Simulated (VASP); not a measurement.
# PbS in VASP: how settings move the PBE single point

Aim: see what changed inputs do to the PBE single point of PbS built on the rocksalt prototype, under +1.5 % equal strain in all directions.

Program: VASP 6.6.1. PAW datasets, plane waves. Spin-unpolarised throughout; all numbers are computed.

### 1 The structure to begin with

The cell comes from an earlier relaxation with r2SCAN in another program.

It is cubic, Fm-3m (No. 225); a = 6.064 Å in the conventional setting, 27.87 Å³ an atom. Pb has 6 S at 3.03 Å; S has 6 Pb at 3.03 Å.

The structure in full:

```
CELL_PARAMETERS angstrom
0.00000 3.03204 3.03204
3.03204 0.00000 3.03204
3.03204 3.03204 0.00000
ATOMIC_POSITIONS crystal
Pb 0.00000 0.00000 0.00000
S 0.50000 0.50000 0.50000
```

### 2 Baseline

INCAR

```
ENCUT = 520.000000
SIGMA = 0.020000
EDIFF = 1.00e-07
GGA = PE
PREC = Accurate
IBRION = -1
ISIF = 2
ISMEAR = -1
NBANDS = 17
NELM = 120
NSW = 0
LASPH = .TRUE.
LCHARG = .FALSE.
LWAVE = .FALSE.
LREAL = .FALSE.
```

KPOINTS

```
KPOINTS created by Atomic Simulation Environment
0
Gamma
8 8 8
0 0 0
```

POSCAR

```
Pb S
 1.0000000000000000
     0.0000000000000000    3.0320411529000002    3.0320411529000002
     3.0320411529000002    0.0000000000000000    3.0320411529000002
     3.0320411529000002    3.0320411529000002    0.0000000000000000
 Pb  S
   1   1
Cartesian
  0.0000000000000000  0.0000000000000000  0.0000000000000000
  3.0320411529000002  3.0320411529000002  3.0320411529000002
```

A file KPOINTS_OPT adds named points for the levels; it doesn't enter the self-consistent loop.

Potentials: the recommended PBE PAW datasets, 20 valence electrons.

Started as:

```console
mpirun -np 1 vasp_std
```

The closing lines of the self-consistent loop in OSZICAR:

```text
DAV:  11    -0.876326599570E+01   -0.22600E-05   -0.60497E-05  1378   0.835E-02    0.141E-02
DAV:  12    -0.876326714877E+01   -0.11531E-05   -0.42514E-06  1247   0.210E-02    0.412E-03
DAV:  13    -0.876326712827E+01    0.20495E-07   -0.21921E-07  1265   0.509E-03
   1 F= -.87632671E+01 E0= -.87632671E+01  d E =-.437912E-08
```

Wall time 30 s (1 MPI rank of Intel Xeon Platinum 8488C, shared host); peak memory 0.18 GiB.

Values of the reference: energy (σ→0) -8.7633 eV, pressure -1.44 GPa, gap on the mesh 0.58 eV.

### 3 Try 1

INCAR

```
SIGMA = 0.020000
EDIFF = 1.00e-07
GGA = PE
PREC = Accurate
IBRION = -1
ISIF = 2
ISMEAR = -1
NBANDS = 17
NSW = 0
LASPH = .TRUE.
LCHARG = .FALSE.
LWAVE = .FALSE.
LREAL = .FALSE.
ENCUT = 600
NELM = 71
```

KPOINTS is that of step 2.

POSCAR is that of step 2.

Started as:

```console
mpirun -np 1 vasp_std
```

Standard output, without the iteration lines:

```text
POSCAR found type information on POSCAR PbS
 POSCAR found :  2 types and       2 ions
 LDA part: xc-table for (Slater+PW92), standard interpolation
 POSCAR, INCAR and KPOINTS ok, starting setup
 FFT: planning ... GRIDC
 FFT: planning ... GRID_SOFT
 FFT: planning ... GRID
 WAVECAR not read
 entering main loop
```

OSZICAR:

```text
N       E                     dE             d eps       ncg     rms          rms(c)
DAV:   1     0.166568554243E+03    0.16657E+03   -0.10331E+04   986   0.134E+03
DAV:   2     0.431884010065E+01   -0.16225E+03   -0.15627E+03  1032   0.330E+02
DAV:   3    -0.893811250978E+01   -0.13257E+02   -0.13134E+02  1280   0.977E+01
DAV:   4    -0.929592845151E+01   -0.35782E+00   -0.35745E+00  1288   0.172E+01
DAV:   5    -0.930844925347E+01   -0.12521E-01   -0.12520E-01  1461   0.317E+00    0.421E+00
DAV:   6    -0.875768462199E+01    0.55076E+00   -0.16403E+00  1507   0.803E+00    0.293E+00
DAV:   7    -0.875997399324E+01   -0.22894E-02   -0.14651E-01  1166   0.187E+00    0.177E+00
DAV:   8    -0.876397959001E+01   -0.40056E-02   -0.19318E-02  1133   0.142E+00    0.412E-01
DAV:   9    -0.876317081411E+01    0.80878E-03   -0.42906E-03  1533   0.528E-01    0.107E-01
DAV:  10    -0.876343966102E+01   -0.26885E-03   -0.45745E-04  1122   0.120E-01    0.859E-02
DAV:  11    -0.876344030761E+01   -0.64659E-06   -0.60946E-05  1382   0.842E-02    0.119E-02
DAV:  12    -0.876344149760E+01   -0.11900E-05   -0.43352E-06  1256   0.208E-02    0.336E-03
DAV:  13    -0.876344149453E+01    0.30659E-08   -0.20174E-07  1311   0.516E-03
   1 F= -.87634415E+01 E0= -.87634415E+01  d E =-.436849E-08
```

Parts of OUTCAR:

```text
k-points           NKPTS =     29   k-points in BZ     NKDIM =     29   number of bands    NBANDS=     17

   NELECT =      20.0000    total number of electrons

   dimension x,y,z NGX =    36 NGY =   36 NGZ =   36
   dimension x,y,z NGXF=    72 NGYF=   72 NGZF=   72

  energy-cutoff  :      600.00
  volume of cell :       55.75
      direct lattice vectors                 reciprocal lattice vectors
     0.000000000  3.032041153  3.032041153    -0.164905413  0.164905413  0.164905413
     3.032041153  0.000000000  3.032041153     0.164905413 -0.164905413  0.164905413
     3.032041153  3.032041153  0.000000000     0.164905413  0.164905413 -0.164905413

 k-points in reciprocal lattice and weights: KPOINTS created by Atomic Simulation Env
   0.00000000  0.00000000  0.00000000       0.002
   0.12500000  0.00000000  0.00000000       0.016
   0.25000000  0.00000000  0.00000000       0.016
   0.37500000  0.00000000  0.00000000       0.016
   0.50000000  0.00000000  0.00000000       0.008
   0.12500000  0.12500000  0.00000000       0.012
   0.25000000  0.12500000  0.00000000       0.047
   0.37500000  0.12500000  0.00000000       0.047
[... 21 more k-points ...]

 E-fermi :   5.2092

 k-point     1 :       0.0000    0.0000    0.0000
  band No.  band energies     occupation
      1     -11.7539      2.00000
      2     -11.7539      2.00000
      3     -11.7539      2.00000
      4     -11.7360      2.00000
      5     -11.7360      2.00000
      6      -8.0446      2.00000
      7      -1.1759      2.00000
      8       3.1251      2.00000
      9       3.1251      2.00000
     10       3.1251      2.00000
     11       9.9927      0.00000
     12       9.9927      0.00000
     13       9.9927      0.00000
     14      11.8703      0.00000
     15      11.8703      0.00000
     16      11.8703      0.00000
     17      13.8171      0.00000

 k-point     2 :       0.1250    0.0000    0.0000
  band No.  band energies     occupation
      1     -11.7532      2.00000
      2     -11.7511      2.00000
      3     -11.7511      2.00000
      4     -11.7369      2.00000
      5     -11.7369      2.00000
      6      -7.9253      2.00000
      7      -1.5316      2.00000
      8       3.1617      2.00000
      9       3.1617      2.00000
     10       3.3810      2.00000
     11       8.8926      0.00000
     12       9.3210      0.00000
     13       9.3210      0.00000
     14      11.7737      0.00000
     15      12.2127      0.00000
     16      12.2127      0.00000
     17      14.7939      0.00000

[... the tables of k-points 3 to 29 left out ...]

  Total       -0.4843539     -0.4843539     -0.4843539     -0.0000000     -0.0000000      0.0000000
  in kB      -13.9199627    -13.9199627    -13.9199627     -0.0000000     -0.0000000      0.0000000
  external PRESSURE =     -13.9199627 kB  Pullay stress =       0.0000000 kB

 POSITION                                       TOTAL-FORCE (eV/Angst)
 -----------------------------------------------------------------------------------
      0.00000      0.00000      0.00000         0.000000      0.000000     -0.000000
      3.03204      3.03204      3.03204        -0.000000     -0.000000      0.000000
 -----------------------------------------------------------------------------------
    total drift:                                0.000000      0.000000      0.000000

  FREE ENERGIE OF THE ION-ELECTRON SYSTEM (eV)
  ---------------------------------------------------
  free  energy   TOTEN  =        -8.7634414945 eV

  energy  without entropy=       -8.7634414902  energy(sigma->0) =       -8.76344149
```

Run time: 32 s. Hardware: 1 MPI rank of Intel Xeon Platinum 8488C, shared host; peak memory 0.2 GiB.

Changed: ENCUT = 600, NELM = 71. The run ends normally. Against the reference the energy moves by -0.1 meV/atom.

### 4 Try 2

Edit INCAR of step 2 so:

```diff
@@ -9,3 +9,2 @@
 NBANDS = 17
-NELM = 120
 NSW = 0
@@ -15 +14,3 @@
 LREAL = .FALSE.
+ALGO = All
+NELM = 63
```

KPOINTS is that of step 2.

POSCAR is that of step 2.

Started as:

```console
mpirun -np 1 vasp_std
```

Standard output, without the iteration lines:

```text
POSCAR found type information on POSCAR PbS
 POSCAR found :  2 types and       2 ions
 LDA part: xc-table for (Slater+PW92), standard interpolation
 POSCAR, INCAR and KPOINTS ok, starting setup
 FFT: planning ... GRIDC
 FFT: planning ... GRID_SOFT
 FFT: planning ... GRID
 WAVECAR not read
 entering main loop
 gam= 0.000 g(H,U,f)=  0.210E+01 0.182E+01 0.202E-15 ort(H,U,f) = 0.000E+00 0.000E+00 0.000E+00
 gam= 0.000 trial= 0.400  step=  0.4233 mean=  0.4000
 gam= 0.189 g(H,U,f)=  0.632E+00 0.111E+00 0.695E-10 ort(H,U,f) =-0.532E+00 0.474E+00 0.285E-09
 gam= 0.189 trial= 0.402  step=  0.3018 mean=  0.4023
 gam= 0.160 g(H,U,f)=  0.987E-01 0.204E-01 0.786E-10 ort(H,U,f) =-0.841E-01 0.850E-01 0.535E-09
 gam= 0.160 trial= 0.392  step=  0.6647 mean=  0.3923
 gam= 0.251 g(H,U,f)=  0.281E-01 0.190E-02 0.366E-10 ort(H,U,f) =-0.110E-01 0.105E-01 0.286E-09
 gam= 0.251 trial= 0.420  step=  0.5365 mean=  0.4195
 gam= 0.244 g(H,U,f)=  0.726E-02 0.471E-04 0.695E-12 ort(H,U,f) =-0.222E-03 0.702E-04 0.201E-10
 gam= 0.244 trial= 0.431  step=  0.3517 mean=  0.4312
 gam= 0.164 g(H,U,f)=  0.120E-02 0.512E-05 0.559E-13 ort(H,U,f) = 0.329E-05 0.467E-04-0.167E-11
 gam= 0.164 trial= 0.423  step=  0.6513 mean=  0.4233
 gam= 0.131 g(H,U,f)=  0.157E-03 0.725E-06 0.116E-12 ort(H,U,f) =-0.661E-05 0.166E-05-0.320E-12
[... 15 lines left out ...]
  continued last = 1.623  step=  1.2661 harm=  1.2722 4th-ord=  1.2661 spline=  1.0822
  steps along line     -0.48096E-04   0.48096E-04   0.48096E+00   0.10822E+01   0.72144E+00   0.16232E+01
  energies along line   0.12524E-10  -0.12524E-10  -0.17007E-06  -0.27129E-06  -0.22584E-06  -0.25646E-06
 gam= 0.000 g(H,U,f)=  0.670E-06 0.135E-07 0.659E-16 ort(H,U,f) =-0.164E-06-0.858E-08-0.781E-16
 gam= 0.000 trial= 0.559  step=  0.1917 mean=  0.5595
 gam= 0.000 g(H,U,f)=  0.130E-06 0.162E-08 0.184E-17 ort(H,U,f) = 0.287E-06 0.467E-08 0.110E-16
 gam= 0.000 trial= 0.523  step=  0.1438 mean=  0.5227
  continued last = 0.155  step=  0.0490 harm=  0.0556 4th-ord=  0.0490
  continued last = 0.069  step=  0.0198 harm=  0.0258 4th-ord=  0.0198
  continued last = 0.031  step=  0.0075 harm=  0.0110 4th-ord=  0.0079 spline=  0.0075
  continued last = 0.014  step=  0.0044 harm=  0.0057 4th-ord=  0.0046 spline=  0.0044
  continued last = 0.006  step=  0.0018 harm=  0.0026 4th-ord=  0.0020 spline=  0.0018
  continued last = 0.003  step=  0.0007 harm=  0.0011 4th-ord=  0.0008 spline=  0.0007
  continued last = 0.001  step=  0.0004 harm=  0.0005 4th-ord=  0.0004 spline=  0.0004
  continued last = 0.001  step=  0.0001 harm=  0.0002 4th-ord=  0.0001 spline=  0.0001
  steps along line     -0.52270E-04   0.52270E-04   0.52270E+00   0.15487E+00   0.68833E-01   0.30593E-01   0.13597E-01   0.60430E-02   0.26858E-02   0.11937E-02   0.53052E-03
  energies along line   0.68946E-11  -0.68946E-11   0.56326E-07   0.79988E-08   0.30466E-08   0.15891E-08   0.34288E-09   0.14620E-09   0.91859E-10   0.33651E-10   0.21373E-10
 final diagonalization occupied
```

OSZICAR:

```text
N       E                     dE             d eps       ncg     rms           ort
DAV:   1     0.158579132678E+03    0.15858E+03   -0.99868E+03   493   0.138E+03
DAV:   2     0.286794248733E+01   -0.15571E+03   -0.14970E+03   493   0.310E+02
DAV:   3    -0.898086265770E+01   -0.11849E+02   -0.11770E+02   493   0.906E+01
DAV:   4    -0.929711320342E+01   -0.31625E+00   -0.31594E+00   493   0.164E+01
DAV:   5    -0.930816282501E+01   -0.11050E-01   -0.11049E-01   493   0.296E+00
SDA:   6    -0.777467382530E+01    0.15335E+01   -0.11049E-01   493   0.392E+01   0.000E+00
CGA:   7    -0.860345332960E+01   -0.82878E+00   -0.83009E+00   493   0.743E+00  -0.576E-01
CGA:   8    -0.871398204875E+01   -0.11053E+00   -0.11042E+00   493   0.119E+00   0.898E-03
CGA:   9    -0.875354964780E+01   -0.39568E-01   -0.39637E-01   493   0.300E-01  -0.497E-03
CGA:  10    -0.876154241080E+01   -0.79928E-02   -0.80017E-02   493   0.731E-02  -0.152E-03
CGA:  11    -0.876281847208E+01   -0.12761E-02   -0.12780E-02   493   0.120E-02   0.500E-04
CGA:  12    -0.876321178551E+01   -0.39331E-03   -0.39388E-03   493   0.158E-03  -0.496E-05
CGA:  13    -0.876324751015E+01   -0.35725E-04   -0.35773E-04   493   0.512E-04  -0.948E-05
CGA:  14    -0.876326074075E+01   -0.13231E-04   -0.13059E-04   493   0.106E-04   0.360E-05
CGA:  15    -0.876326423331E+01   -0.34926E-05   -0.34187E-05   493   0.479E-05   0.103E-05
SDA:  16    -0.876326600897E+01   -0.17757E-05   -0.23159E-05   493   0.531E-05  -0.263E-05
CGA:  17    -0.876326670243E+01   -0.69346E-06   -0.81866E-06   493   0.647E-06   0.124E-05
SDA:  18    -0.876326684203E+01   -0.13960E-06   -0.15339E-06   493   0.260E-06   0.246E-06
SDA:  19    -0.876326711977E+01   -0.27774E-06   -0.27702E-06   493   0.684E-06  -0.172E-06
SDA:  20    -0.876326713164E+01   -0.11870E-07   -0.65548E-07   493   0.132E-06   0.292E-06
   1 F= -.87632671E+01 E0= -.87632671E+01  d E =-.436951E-08
```

From OUTCAR:

```text
k-points           NKPTS =     29   k-points in BZ     NKDIM =     29   number of bands    NBANDS=     17

   NELECT =      20.0000    total number of electrons

   dimension x,y,z NGX =    32 NGY =   32 NGZ =   32
   dimension x,y,z NGXF=    64 NGYF=   64 NGZF=   64

  energy-cutoff  :      520.00
  volume of cell :       55.75
      direct lattice vectors                 reciprocal lattice vectors
     0.000000000  3.032041153  3.032041153    -0.164905413  0.164905413  0.164905413
     3.032041153  0.000000000  3.032041153     0.164905413 -0.164905413  0.164905413
     3.032041153  3.032041153  0.000000000     0.164905413  0.164905413 -0.164905413

 k-points in reciprocal lattice and weights: KPOINTS created by Atomic Simulation Env
   0.00000000  0.00000000  0.00000000       0.002
   0.12500000  0.00000000  0.00000000       0.016
   0.25000000  0.00000000  0.00000000       0.016
   0.37500000  0.00000000  0.00000000       0.016
   0.50000000  0.00000000  0.00000000       0.008
   0.12500000  0.12500000  0.00000000       0.012
   0.25000000  0.12500000  0.00000000       0.047
   0.37500000  0.12500000  0.00000000       0.047
[... 21 more k-points ...]

 E-fermi :   5.2093

 k-point     1 :       0.0000    0.0000    0.0000
  band No.  band energies     occupation
      1     -11.7533      2.00000
      2     -11.7533      2.00000
      3     -11.7533      2.00000
      4     -11.7354      2.00000
      5     -11.7354      2.00000
      6      -8.0446      2.00000
      7      -1.1757      2.00000
      8       3.1253      2.00000
      9       3.1253      2.00000
     10       3.1253      2.00000
     11       9.9929      0.00000
     12       9.9929      0.00000
     13       9.9929      0.00000
     14      11.8705      0.00000
     15      11.8705      0.00000
     16      11.8705      0.00000
     17      13.8204      0.00000

 k-point     2 :       0.1250    0.0000    0.0000
  band No.  band energies     occupation
      1     -11.7526      2.00000
      2     -11.7505      2.00000
      3     -11.7505      2.00000
      4     -11.7363      2.00000
      5     -11.7363      2.00000
      6      -7.9253      2.00000
      7      -1.5314      2.00000
      8       3.1619      2.00000
      9       3.1619      2.00000
     10       3.3812      2.00000
     11       8.8929      0.00000
     12       9.3213      0.00000
     13       9.3213      0.00000
     14      11.7741      0.00000
     15      12.2129      0.00000
     16      12.2129      0.00000
     17      14.9952      0.00000

[... the tables of k-points 3 to 29 left out ...]

  Total       -0.4952332     -0.4952332     -0.4952332      0.0000000      0.0000000      0.0000000
  in kB      -14.2326270    -14.2326270    -14.2326270      0.0000000      0.0000000      0.0000000
  external PRESSURE =     -14.2326270 kB  Pullay stress =       0.0000000 kB

 POSITION                                       TOTAL-FORCE (eV/Angst)
 -----------------------------------------------------------------------------------
      0.00000      0.00000      0.00000         0.000000      0.000000      0.000000
      3.03204      3.03204      3.03204        -0.000000     -0.000000     -0.000000
 -----------------------------------------------------------------------------------
    total drift:                                0.000000     -0.000000     -0.000000

  FREE ENERGIE OF THE ION-ELECTRON SYSTEM (eV)
  ---------------------------------------------------
  free  energy   TOTEN  =        -8.7632671316 eV

  energy  without entropy=       -8.7632671273  energy(sigma->0) =       -8.76326713
```

Wall time 35 s (1 MPI rank of Intel Xeon Platinum 8488C, shared host); peak memory 0.21 GiB.

Changed: ALGO = All, NELM = 63. The run ends normally. Against the reference the energy moves by less than 0.1 meV/atom. These tags change the road and not the goal, and the results agree.

### 5 Try 3

Edit INCAR of step 2 so:

```diff
@@ -1,2 +1 @@
-ENCUT = 520.000000
 SIGMA = 0.020000
@@ -15 +14,3 @@
 LREAL = .FALSE.
+ADDGRID = .TRUE.
+ENCUT = 600
```

KPOINTS is that of step 2.

POSCAR is that of step 2.

Started as:

```console
mpirun -np 1 vasp_std
```

Standard output, without the iteration lines:

```text
POSCAR found type information on POSCAR PbS
 POSCAR found :  2 types and       2 ions
 LDA part: xc-table for (Slater+PW92), standard interpolation
 POSCAR, INCAR and KPOINTS ok, starting setup
 FFT: planning ... GRIDC
 FFT: planning ... GRID_SOFT
 FFT: planning ... GRID
 WAVECAR not read
 entering main loop
```

OSZICAR:

```text
N       E                     dE             d eps       ncg     rms          rms(c)
DAV:   1     0.166568552575E+03    0.16657E+03   -0.10331E+04   986   0.134E+03
DAV:   2     0.431883841637E+01   -0.16225E+03   -0.15627E+03  1032   0.330E+02
DAV:   3    -0.893811422669E+01   -0.13257E+02   -0.13134E+02  1280   0.977E+01
DAV:   4    -0.929593016555E+01   -0.35782E+00   -0.35745E+00  1288   0.172E+01
DAV:   5    -0.930845096727E+01   -0.12521E-01   -0.12520E-01  1461   0.317E+00    0.421E+00
DAV:   6    -0.875768548005E+01    0.55077E+00   -0.16403E+00  1507   0.803E+00    0.293E+00
DAV:   7    -0.875997482477E+01   -0.22893E-02   -0.14651E-01  1166   0.187E+00    0.177E+00
DAV:   8    -0.876398042551E+01   -0.40056E-02   -0.19318E-02  1133   0.142E+00    0.412E-01
DAV:   9    -0.876317165044E+01    0.80878E-03   -0.42906E-03  1533   0.528E-01    0.107E-01
DAV:  10    -0.876344049749E+01   -0.26885E-03   -0.45745E-04  1122   0.120E-01    0.859E-02
DAV:  11    -0.876344114385E+01   -0.64636E-06   -0.60946E-05  1382   0.842E-02    0.119E-02
DAV:  12    -0.876344233392E+01   -0.11901E-05   -0.43355E-06  1256   0.208E-02    0.336E-03
DAV:  13    -0.876344233077E+01    0.31464E-08   -0.20169E-07  1311   0.516E-03
   1 F= -.87634423E+01 E0= -.87634423E+01  d E =-.436848E-08
```

From OUTCAR:

```text
k-points           NKPTS =     29   k-points in BZ     NKDIM =     29   number of bands    NBANDS=     17

   NELECT =      20.0000    total number of electrons

   dimension x,y,z NGX =    36 NGY =   36 NGZ =   36
   dimension x,y,z NGXF=    72 NGYF=   72 NGZF=   72

  energy-cutoff  :      600.00
  volume of cell :       55.75
      direct lattice vectors                 reciprocal lattice vectors
     0.000000000  3.032041153  3.032041153    -0.164905413  0.164905413  0.164905413
     3.032041153  0.000000000  3.032041153     0.164905413 -0.164905413  0.164905413
     3.032041153  3.032041153  0.000000000     0.164905413  0.164905413 -0.164905413

 k-points in reciprocal lattice and weights: KPOINTS created by Atomic Simulation Env
   0.00000000  0.00000000  0.00000000       0.002
   0.12500000  0.00000000  0.00000000       0.016
   0.25000000  0.00000000  0.00000000       0.016
   0.37500000  0.00000000  0.00000000       0.016
   0.50000000  0.00000000  0.00000000       0.008
   0.12500000  0.12500000  0.00000000       0.012
   0.25000000  0.12500000  0.00000000       0.047
   0.37500000  0.12500000  0.00000000       0.047
[... 21 more k-points ...]

 E-fermi :   5.2092

 k-point     1 :       0.0000    0.0000    0.0000
  band No.  band energies     occupation
      1     -11.7539      2.00000
      2     -11.7539      2.00000
      3     -11.7539      2.00000
      4     -11.7360      2.00000
      5     -11.7360      2.00000
      6      -8.0446      2.00000
      7      -1.1759      2.00000
      8       3.1251      2.00000
      9       3.1251      2.00000
     10       3.1251      2.00000
     11       9.9927      0.00000
     12       9.9927      0.00000
     13       9.9927      0.00000
     14      11.8703      0.00000
     15      11.8703      0.00000
     16      11.8703      0.00000
     17      13.8171      0.00000

 k-point     2 :       0.1250    0.0000    0.0000
  band No.  band energies     occupation
      1     -11.7532      2.00000
      2     -11.7511      2.00000
      3     -11.7511      2.00000
      4     -11.7369      2.00000
      5     -11.7369      2.00000
      6      -7.9253      2.00000
      7      -1.5316      2.00000
      8       3.1617      2.00000
      9       3.1617      2.00000
     10       3.3810      2.00000
     11       8.8926      0.00000
     12       9.3210      0.00000
     13       9.3210      0.00000
     14      11.7737      0.00000
     15      12.2127      0.00000
     16      12.2127      0.00000
     17      14.7939      0.00000

[... the tables of k-points 3 to 29 left out ...]

  Total       -0.4845057     -0.4845057     -0.4845057      0.0000000      0.0000000      0.0000000
  in kB      -13.9243254    -13.9243254    -13.9243254      0.0000000      0.0000000      0.0000000
  external PRESSURE =     -13.9243254 kB  Pullay stress =       0.0000000 kB

 POSITION                                       TOTAL-FORCE (eV/Angst)
 -----------------------------------------------------------------------------------
      0.00000      0.00000      0.00000         0.000000      0.000000      0.000000
      3.03204      3.03204      3.03204        -0.000000      0.000000     -0.000000
 -----------------------------------------------------------------------------------
    total drift:                                0.000000      0.000000      0.000000

  FREE ENERGIE OF THE ION-ELECTRON SYSTEM (eV)
  ---------------------------------------------------
  free  energy   TOTEN  =        -8.7634423308 eV

  energy  without entropy=       -8.7634423264  energy(sigma->0) =       -8.76344233
```

It took 52 s on 1 MPI rank of Intel Xeon Platinum 8488C, shared host; peak memory 0.33 GiB.

Changed: ADDGRID = .TRUE., ENCUT = 600. The run ends normally. Against the reference the energy moves by -0.1 meV/atom.

(Part 1 of 2 ends here.)
